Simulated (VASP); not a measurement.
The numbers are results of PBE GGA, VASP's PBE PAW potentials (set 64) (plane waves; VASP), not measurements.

VASP ran on this input.

### KPOINTS
```
Automatic mesh
0
Gamma
8 8 4
0 0 0
```

**POSCAR**
```
SiTe2
1
    3.8004700000     0.0000000000     0.0000000000
   -1.9002350000     3.2913040000     0.0000000000
    0.0000000000     0.0000000000     7.0790900000
Si Te
1 2
Direct
  0.0000000000   0.0000000000   0.0000000000
  0.3333330000   0.6666670000   0.7734100000
  0.6666670000   0.3333330000   0.2265900000
```

**INCAR**
```
ALGO = Normal
EDIFF = 1E-6
ENCUT = 400
GGA = PE
ISIF = 2
ISMEAR = 1
LASPH = .TRUE.
LCHARG = .FALSE.
LMAXMIX = 4
LREAL = .FALSE.
LWAVE = .FALSE.
NELM = 100
PREC = Accurate
SIGMA = 0.1
SYSTEM = SiTe2
```

POTCAR, in this order: Si Te (PBE.64 set). Program: vasp_std.

Estimate the energy per atom (σ→0), largest force.

```json
{
 "energy per atom (σ→0)": "-3.857 eV/atom",
 "largest_force": "0.251 eV/Å"
}
```

**OSZICAR**
```
...
DAV:   6    -0.115837854427E+02    0.59499E-01   -0.84627E-02   920   0.202E+00    0.484E+00
DAV:   7    -0.115707103914E+02    0.13075E-01   -0.48147E-02  1016   0.145E+00    0.867E-01
DAV:   8    -0.115709332228E+02   -0.22283E-03   -0.56500E-03   976   0.555E-01    0.306E-01
DAV:   9    -0.115710412352E+02   -0.10801E-03   -0.48926E-04  1032   0.162E-01    0.103E-01
DAV:  10    -0.115710570989E+02   -0.15864E-04   -0.91524E-05   980   0.629E-02    0.172E-02
DAV:  11    -0.115710605544E+02   -0.34555E-05   -0.13883E-05  1028   0.253E-02    0.138E-02
DAV:  12    -0.115710615187E+02   -0.96437E-06   -0.27890E-06   916   0.121E-02
   1 F= -.11571062E+02 E0= -.11570621E+02  d E =-.132275E-02
```

The structure comes from a computed database's SiTe2 entry (P-3m1); how it stands against other phases isn't given here. The cell was not relaxed at this level.
